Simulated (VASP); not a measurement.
A convergence study with VASP on CdF₂ (fluorite): one setting is varied, all else stays as given below, so the limit is that of these other settings. ε∞ is the independent-particle value.

```yaml
crystal:
  lattice:
    - [0.00000, 2.69500, 2.69500]
    - [2.69500, 0.00000, 2.69500]
    - [2.69500, 2.69500, 0.00000]
  atoms:
    - { symbol: Cd, position: [0.00000, 0.00000, 0.00000] }
    - { symbol: F, position: [0.25000, 0.25000, 0.25000] }
    - { symbol: F, position: [0.75000, 0.75000, 0.75000] }
```

All values below come from PBE GGA, VASP's PBE PAW potentials (set 64) (plane waves; VASP). The tightest run used: 700 eV cut-off, 6×6×6 Γ-centred mesh, Gaussian smearing of 0.050 eV, potentials Cd F.

```tsv
setting	mean ε∞	bands
NBANDS = 14	1.72	14
NBANDS = 15	2.02	15
NBANDS = 17	2.31	17
NBANDS = 21	2.54	21
```

These are the cheaper rows. Estimate the results at NBANDS = 141, and how far the last row shown lies from them.

| quantity | tightest run | last row shown is off by |
|---|---|---|
| mean ε∞ | 2.86 | -0.32 |

The compound is CdF2 in the fluorite structure. The cell was not relaxed at this level.
